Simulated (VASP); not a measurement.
# AlC3H9 in VASP: further runs

Aim: see how the results for AlC3H9 move with the level of theory and the settings. Levels: PBE+D3(BJ), optB86b-vdW, rev-vdW-DF2. Tasks: single point.

Everything below comes from runs of VASP 6.6.1. Logs are shortened: lines on timing, memory, paths and dates and some standing lists are left out, and cuts for length are marked.

## (1) Starting point

The cell holds a molecule in a box, 13 atoms: a = 15.282 Å, b = 15.782 Å, c = 16.282 Å, α = 90.00°, β = 90.00°, γ = 90.00°.

## (2) Single point, PBE+D3(BJ)

Input file INCAR:

```
SYSTEM = AlH9C3
PREC     = Accurate       ! precision mode
ENCUT    = 400            ! plane-wave cutoff, eV
EDIFF    = 1E-7           ! SCF threshold, eV
ISMEAR   = 0              ! smearing method
SIGMA    = 0.005          ! smearing width, eV
LREAL    = .False.        ! projectors in reciprocal space
LASPH    = .True.         ! aspherical terms in the spheres
NELM     = 80             ! most SCF steps
ALGO     = Fast           ! electronic algorithm
ISIF     = 2              ! what is computed and relaxed
LWAVE    = .False.        ! write WAVECAR
LCHARG   = .False.        ! write CHGCAR
GGA      = PE             ! functional
IVDW     = 12             ! dispersion correction
ISYM     = 0
```

Input file KPOINTS:

```
Automatic mesh
0
Gamma
  1 1 1
  0 0 0
```

Input file POSCAR:

```
AlH9C3
1.0
   15.2819854619      0.0000000000      0.0000000000
    0.0000000000     15.7819854619      0.0000000000
    0.0000000000      0.0000000000     16.2819854619
Al C H
1 3 9
Direct
    0.5030000000      0.5042000000      0.4995000000
    0.5509000000      0.4198000000      0.5762000000
    0.3986000000      0.5691000000      0.5317000000
    0.5567000000      0.5232000000      0.3913000000
    0.6075000000      0.3854000000      0.5513000000
    0.5715000000      0.4496000000      0.6342000000
    0.5009000000      0.3726000000      0.5931000000
    0.3885000000      0.6261000000      0.4941000000
    0.3394000000      0.5297000000      0.5248000000
    0.4005000000      0.5885000000      0.5965000000
    0.5117000000      0.5039000000      0.3418000000
    0.6180000000      0.4881000000      0.3825000000
    0.5704000000      0.5908000000      0.3807000000
```

Potentials or basis: VASP PAW PBE potentials, release 64 (Al, C, H).

Started as:

```sh
cat potpaw_PBE.64/Al/POTCAR potpaw_PBE.64/C/POTCAR potpaw_PBE.64/H/POTCAR > POTCAR
mpirun -np 4 vasp_gam > vasp.out
```

OUTCAR:

```text
SYSTEM = AlH9C3
   PREC = Accurate
   ENCUT = 400
   EDIFF = 1E-7
   ISMEAR = 0
   LREAL = .False.
   LASPH = .True.
   NELM = 80
   ISIF = 2
   GGA = PE
   IVDW = 12
   ISYM = 0
 IVDW          = 12

 ion  position               nearest neighbor table
   1  0.503  0.504  0.499-   4 1.97   3 1.97   2 1.97
   2  0.551  0.420  0.576-   5 1.10   6 1.10   7 1.10   1 1.97
   3  0.399  0.569  0.532-  10 1.10   8 1.10   9 1.10   1 1.97
   4  0.557  0.523  0.391-  12 1.10  13 1.10  11 1.10   1 1.97
   5  0.608  0.385  0.551-   2 1.10
   6  0.572  0.450  0.634-   2 1.10
   7  0.501  0.373  0.593-   2 1.10
   8  0.389  0.626  0.494-   3 1.10
   9  0.339  0.530  0.525-   3 1.10
  10  0.401  0.589  0.596-   3 1.10
  11  0.512  0.504  0.342-   4 1.10
  12  0.618  0.488  0.383-   4 1.10
  13  0.570  0.591  0.381-   4 1.10

IMPORTANT INFORMATION: All symmetrisations will be switched off!
NOSYMM: (Re-)initialisation of all symmetry stuff for point group C_1.

----------------------------------------------------------------------------------------

                                     Primitive cell

  volume of cell :    3926.8904

  direct lattice vectors                    reciprocal lattice vectors
    15.281985462  0.000000000  0.000000000     0.065436523  0.000000000  0.000000000
     0.000000000 15.781985462  0.000000000     0.000000000  0.063363384  0.000000000
     0.000000000  0.000000000 16.281985462     0.000000000  0.000000000  0.061417571

  length of vectors
    15.281985462 15.781985462 16.281985462     0.065436523  0.063363384  0.061417571

  position of ions in fractional coordinates (direct lattice)
     0.503000000  0.504200000  0.499500000
     0.550900000  0.419800000  0.576200000
     0.398600000  0.569100000  0.531700000
     0.556700000  0.523200000  0.391300000
     0.607500000  0.385400000  0.551300000
     0.571500000  0.449600000  0.634200000
     0.500900000  0.372600000  0.593100000
     0.388500000  0.626100000  0.494100000
     0.339400000  0.529700000  0.524800000
     0.400500000  0.588500000  0.596500000
     0.511700000  0.503900000  0.341800000
     0.618000000  0.488100000  0.382500000
     0.570400000  0.590800000  0.380700000

  ion indices of the primitive-cell ions
   primitive index   ion index
                 1           1
                 2           2
                 3           3
                 4           4
                 5           5
                 6           6
                 7           7
                 8           8
                 9           9
                10          10
                11          11
                12          12
                13          13

----------------------------------------------------------------------------------------

 KPOINTS: Automatic mesh

Automatic generation of k-mesh.
 Grid dimensions read from file:
 generate k-points for:    1    1    1

 Generating k-lattice:

  Cartesian coordinates                     Fractional coordinates (reciprocal lattice)
     0.065436523  0.000000000  0.000000000     1.000000000  0.000000000  0.000000000
     0.000000000  0.063363384  0.000000000     0.000000000  1.000000000  0.000000000
     0.000000000  0.000000000  0.061417571     0.000000000  0.000000000  1.000000000

  Length of vectors
     0.065436523  0.063363384  0.061417571

  Shift w.r.t. Gamma in fractional coordinates (k-lattice)
     0.000000000  0.000000000  0.000000000

 Subroutine IBZKPT returns following result:
 ===========================================

 Found      1 irreducible k-points:

 Following reciprocal coordinates:
            Coordinates               Weight
  0.000000  0.000000  0.000000      1.000000
   k-points           NKPTS =      1   k-points in BZ     NKDIM =      1   number of bands    NBANDS=     20
   number of dos      NEDOS =    301   number of ions     NIONS =     13
   total plane-waves  NPLWV = ******
   dimension x,y,z NGX =   100 NGY =  108 NGZ =  108
   dimension x,y,z NGXF=   200 NGYF=  216 NGZF=  216
   ions per type =               1   3   9
   NGX,Y,Z   is equivalent  to a cutoff of  10.88, 11.38, 11.03 a.u.
   NGXF,Y,Z  is equivalent  to a cutoff of  21.76, 22.75, 22.05 a.u.
 SYSTEM =  AlH9C3
   PREC   = accura    normal or accurate (medium, high low for compatibility)
   ISTART =      0    job   : 0-new  1-cont  2-samecut
   ICHARG =      2    charge: 1-file 2-atom 10-const
   ISPIN  =      1    spin polarized calculation?
   LNONCOLLINEAR =      F non collinear calculations
   LSORBIT =      F    spin-orbit coupling
   LASPH  =      T    aspherical Exc in radial PAW
   ENCUT  =  400.0 eV  29.40 Ry    5.42 a.u.  24.92 25.74 26.55*2*pi/ulx,y,z
   NELM   =     80;   NELMIN=  2; NELMDL= -5     # of ELM steps
   EDIFF  = 0.1E-06   stopping-criterion for ELM
   LREAL  =      F    real-space projection
   EDIFFG = 0.1E-05   stopping-criterion for IOM
   NSW    =      0    number of steps for IOM
   IBRION =     -1    ionic relax: 0-MD 1-quasi-New 2-CG
   NFREE  =      0    steps in history (QN), initial steepest desc. (CG)
   ISIF   =      2    stress and relaxation
   ISYM   =      0    0-nonsym 1-usesym 2-fastsym
   POTIM  = 0.5000    time-step for ionic-motion
   TEBEG  =    0.0;   TEEND  =   0.0 temperature during run
   PSTRESS=    0.0 pullay stress
   NELECT =      24.0000    total number of electrons
   NUPDOWN=      -1.0000    fix difference up-down
   EMIN   =  10.00;   EMAX   =-10.00  energy-range for DOS
   EFERMI =   0.00;   METHOD = LEGACY
   ISMEAR =     0;   SIGMA  =   0.01  broadening in eV -4-tet -1-fermi 0-gaus
   EFERMI_NEDOS =   21; number of points for ismear=-14 and -15
   IALGO  =     68    algorithm
   IMIX   =      4    mixing-type and parameters
     AMIX     =   0.40;   BMIX     =  1.00
     AMIX_MAG =   1.60;   BMIX_MAG =  1.00
  volume/ion in A,a.u.               =     302.07      2038.46
  Fermi-wavevector in a.u.,A,eV,Ry     =   0.299315  0.565624  1.218942  0.089590
  Thomas-Fermi vector in A             =   1.166590
   LORBIT       =      0    0 simple, 1 ext, 2 COOP (PROOUT), +10 PAW based schemes
   GGA     = PE    functional components
   LHFCALC =     F    Hartree Fock is set to
   AEXX    =    0.0000 exact exchange contribution
   IVDW    =    12    specifies the selected vdW correction
   LEPSILON=     F    determine dielectric tensor
   LRPA    =     F    only Hartree local field effects (RPA)
 non-spin polarized calculation
 RMM-DIIS sequential band-by-band and
 Gauss-broadening in eV      SIGMA  =   0.01
  energy-cutoff  :      400.00
  volume of cell :     3926.89
 maximum number of plane-waves:     35650
 NGX is ok and might be reduce to    98
   NGX = 49   NGY = 51   NGZ = 53

 number of electron      23.9999995 magnetization

 Free energy of the ion-electron system (eV)
  ---------------------------------------------------
  ext. energy  EPLUGINS =         0.00000000
  ---------------------------------------------------
  free energy    TOTEN  =       -63.53417874 eV

  energy without entropy =      -63.53417874  energy(sigma->0) =      -63.53417874

 E-fermi :  -6.1133     XC(G=0):  -0.4791

 val. band max:       -6.1382266416   @ k =   0.0000   0.0000   0.0000
 cond. band min:      -1.0681870744   @ k =   0.0000   0.0000   0.0000
 fundamental gap:      5.0700395672
 Fermi energy:        -6.1132541433

 k-point     1 :       0.0000    0.0000    0.0000
  band No.  band energies     occupation
      1     -16.4797      2.00000
      2     -16.1418      2.00000
      3     -16.1226      2.00000
      4      -9.2933      2.00000
      5      -9.2776      2.00000
      6      -9.2585      2.00000
[... 12 lines left out ...]
     19       0.6045      0.00000
     20       0.8797      0.00000

------------------------ aborting loop because EDIFF is reached ----------------------------------------

 Edisp (eV)   -0.21221

 E8    (eV) :    -0.0677

  FORCE on cell =-STRESS in cart. coord.  units (eV):
  Direction    XX          YY          ZZ          XY          YZ          ZX
  --------------------------------------------------------------------------------------
  -------------------------------------------------------------------------------------
  Total      -0.79242    -0.73695    -0.78176     0.03176     0.06148     0.05302
  in kB      -0.32331    -0.30068    -0.31896     0.01296     0.02508     0.02163
  external pressure =       -0.31 kB  Pullay stress =        0.00 kB

 VOLUME and BASIS-vectors are now :
 -----------------------------------------------------------------------------
  energy-cutoff  :      400.00
  volume of cell :     3926.89
      direct lattice vectors                 reciprocal lattice vectors
    15.281985462  0.000000000  0.000000000     0.065436523  0.000000000  0.000000000
     0.000000000 15.781985462  0.000000000     0.000000000  0.063363384  0.000000000
     0.000000000  0.000000000 16.281985462     0.000000000  0.000000000  0.061417571

 POSITION                                       TOTAL-FORCE (eV/Angst)
 -----------------------------------------------------------------------------------
      7.68684      7.95728      8.13285         0.016471      0.012287      0.019811
      8.41885      6.62528      9.38168        -0.040875      0.020851     -0.071958
      6.09140      8.98153      8.65713         0.028241     -0.058455     -0.069362
      8.50748      8.25713      6.37114        -0.054602     -0.008218      0.049372
      9.28381      6.08238      8.97626         0.039311     -0.030719     -0.012060
      8.73365      7.09558     10.32604         0.022550      0.041012      0.061928
      7.65475      5.88037      9.65685        -0.028511     -0.033118      0.011275
      5.93705      9.88110      8.04493        -0.008404      0.047202     -0.028885
      5.18671      8.35972      8.54479        -0.029513     -0.020814     -0.004363
      6.12044      9.28770      9.71220         0.010853      0.024993      0.089532
      7.81979      7.95254      5.56518        -0.037540     -0.017352     -0.036769
      9.44427      7.70319      6.22786         0.071860     -0.043952     -0.008593
      8.71684      9.32400      6.19855         0.010158      0.066284      0.000072
 -----------------------------------------------------------------------------------
    total drift:                                0.000671     -0.000414      0.000099

  FREE ENERGIE OF THE ION-ELECTRON SYSTEM (eV)
  ---------------------------------------------------
  free  energy   TOTEN  =       -63.7463864900 eV

  energy  without entropy=      -63.7463864900  energy(sigma->0) =      -63.74638649
```

Wall time 81 s (4 MPI ranks of Intel Xeon 6975P-C (Granite Rapids), shared host); peak memory 0.75 GiB.

Results:

```
Free energy                     : -63.7464 eV
Largest force                   : 0.095 eV/Å
Gap between the frontier levels : 5.07 eV
Dispersion energy per atom      : -0.016 eV
```

Forces on the atoms (eV/Å):
```
Al   0.016  0.012  0.020
C   -0.041  0.021 -0.072
C    0.028 -0.058 -0.069
C   -0.055 -0.008  0.049
H    0.039 -0.031 -0.012
H    0.023  0.041  0.062
H   -0.029 -0.033  0.011
H   -0.008  0.047 -0.029
H   -0.030 -0.021 -0.004
H    0.011  0.025  0.090
H   -0.038 -0.017 -0.037
H    0.072 -0.044 -0.009
H    0.010  0.066  0.000
```

Caveat: the cutoff is under 1.25 times the usual one of these potentials, so pressure, stress and relaxed cells hold a basis-set (Pulay) error.

## (3) Single point, optB86b-vdW

INCAR, as its differences from that of step 2:

```diff
@@ -13,4 +13,7 @@
 LCHARG   = .False.        ! write CHGCAR
-GGA      = PE             ! functional
-IVDW     = 12             ! dispersion correction
+GGA      = MK             ! functional
+LUSE_VDW = .True.       
+AGGAC    = 0.0          
+PARAM1   = 0.1234       
+PARAM2   = 1.0          
 ISYM     = 0
```

KPOINTS is that of step 2.

POSCAR is that of step 2.

Potentials or basis: VASP PAW PBE potentials, release 64 (Al, C, H).

Started as:

```sh
cat potpaw_PBE.64/Al/POTCAR potpaw_PBE.64/C/POTCAR potpaw_PBE.64/H/POTCAR > POTCAR
mpirun -np 4 vasp_gam > vasp.out
```

Run time: 14 min. Hardware: 4 MPI ranks of Intel Xeon 6975P-C (Granite Rapids), shared host; peak memory 2 GiB.

It converged, with:

```
Free energy                     : -57.4754 eV
Largest force                   : 0.161 eV/Å
Gap between the frontier levels : 5.02 eV
```

Forces in eV/Å, atoms in the order of the input:
```
Al   0.019  0.013  0.020
C   -0.066  0.071 -0.124
C    0.095 -0.094 -0.090
C   -0.080 -0.022  0.119
H    0.084 -0.062 -0.029
H    0.041  0.064  0.115
H   -0.069 -0.076  0.029
H   -0.020  0.096 -0.059
H   -0.081 -0.054 -0.010
H    0.009  0.043  0.146
H   -0.075 -0.033 -0.083
H    0.121 -0.071 -0.020
H    0.022  0.123 -0.012
```

Levels at points of the mesh, in eV from the valence-band top:
| k point | band 8 | band 9 | band 10 | band 11 | band 12 | band 13 | band 14 | band 15 | band 16 | band 17 |
| --- | --- | --- | --- | --- | --- | --- | --- | --- | --- | --- |
| (0.00, 0.00, 0.00) | -2.86 | -2.72 | -2.60 | -0.01 | 0.00 | 5.02 | 5.13 | 5.97 | 6.00 | 6.20 |

Caveat: the cutoff is under 1.25 times the usual one of these potentials, so pressure, stress and relaxed cells hold a basis-set (Pulay) error; the PAW data sets were made with another functional, which shifts forces and pressure a little.

## (4) Single point, rev-vdW-DF2

INCAR, as its differences from that of step 3:

```diff
@@ -17,3 +17,4 @@
 PARAM1   = 0.1234       
-PARAM2   = 1.0          
+PARAM2   = 0.711357     
+ZAB_VDW  = -1.8867      
 ISYM     = 0
```

KPOINTS is that of step 3.

POSCAR is that of step 3.

Started as:

```sh
cat potpaw_PBE.64/Al/POTCAR potpaw_PBE.64/C/POTCAR potpaw_PBE.64/H/POTCAR > POTCAR
mpirun -np 4 vasp_gam > vasp.out
```

Wall time 12 min (4 MPI ranks of Intel Xeon 6975P-C (Granite Rapids), shared host); peak memory 2 GiB.

The run converged. Its results:

```
Free energy                     : -58.3775 eV
Largest force                   : 0.142 eV/Å
Gap between the frontier levels : 4.98 eV
```

Forces in eV/Å, atoms in the order of the input:
```
Al   0.019  0.013  0.020
C   -0.059  0.057 -0.110
C    0.077 -0.084 -0.085
C   -0.072 -0.018  0.100
H    0.072 -0.054 -0.023
H    0.037  0.057  0.101
H   -0.057 -0.066  0.025
H   -0.019  0.084 -0.050
H   -0.069 -0.044 -0.008
H    0.008  0.040  0.131
H   -0.064 -0.029 -0.073
H    0.107 -0.063 -0.019
H    0.020  0.108 -0.010
```

Levels at points of the mesh, in eV from the valence-band top:
```csv
k point,band 10,band 11,band 12,band 13,band 14,band 15
"(0.00, 0.00, 0.00)",-2.60,-0.01,0.00,4.98,5.14,6.03
```

Caveat: the cutoff is under 1.25 times the usual one of these potentials, so pressure, stress and relaxed cells hold a basis-set (Pulay) error; the PAW data sets were made with another functional, which shifts forces and pressure a little.

## (5) Summary

```tsv
level	gap on the mesh (eV)	largest force (eV/Å)
PBE+D3(BJ)	5.07	0.10
optB86b-vdW	5.02	0.16
rev-vdW-DF2	4.98	0.14
```

Alike in all rows: task single point; potentials or basis VASP PAW PBE potentials, release 64 (Al, C, H); no spin polarisation; cell as given; k mesh 1 × 1 × 1; cutoff (eV) 400; smearing gaussian 0.005 eV.

On the cell as given the gap runs from 4.98 eV (rev-vdW-DF2) to 5.07 eV (PBE+D3(BJ)).

Caveats: the cutoff is under 1.25 times the usual one of these potentials, so pressure, stress and relaxed cells hold a basis-set (Pulay) error; the PAW data sets were made with another functional, which shifts forces and pressure a little (some runs).

Absolute energies hang on the potentials; compare differences alone.
